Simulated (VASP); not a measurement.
Method: PBEsol GGA, VASP's PBE PAW potentials (set 64) (plane waves; VASP).

The input files of a VASP run:

### POSCAR
```
ZrSe2
1
    3.7413051303     0.0000000000     0.0000000000
   -1.8706525652     3.2400655088     0.0000000000
    0.0000000000     0.0000000000     6.1682148937
Zr Se
1 2
Direct
  0.0000000000   0.0000000000   0.0000000000
  0.3333330000   0.6666670000   0.2550000000
  0.6666670000   0.3333330000   0.7450000000
```

**KPOINTS**
```
Automatic mesh
0
gamma
 9 9 5
```

INCAR:
```
# general
SYSTEM  = ZrSe2
PREC    = Normal
ENCUT   = 400
LREAL   = F   # projection in real space or not
LASPH   = T   # aspherical one-centre terms

# electronic loop
EDIFF   = 1E-5   # SCF stop (eV)
NELM    = 100   # most electronic steps
NELMIN  = 4
ALGO    = Fast
LMAXMIX = 4

# smearing
ISMEAR  = 0
SIGMA   = 0.05   # width (eV)

# functional
GGA     = PS   # PBEsol

# ions
IBRION  = 2   # conjugate gradients
NSW     = 20
ISIF    = 2   # forces and stress, cell fixed
EDIFFG  = -0.03

# output
LWAVE   = F
LCHARG  = F
```

POTCAR, in this order: Zr_sv Se (PBE.64 set). Program: vasp_std.

What will the output report for the number of irreducible k-points (NKPTS), largest plane-wave count, number of space-group operations, FFT grid (NGX, NGY, NGZ)?

```
Property                                       Value
--------------------------------------  ------------
number of irreducible k-points (NKPTS)            50
largest plane-wave count                        1380
number of space-group operations                  12
FFT grid (NGX, NGY, NGZ)                18 × 18 × 30
```

The compound is ZrSe2 in the 1T layered structure. This run relaxes the ions in a fixed cell. Symmetry was kept, so distortions that lower it aren't found.
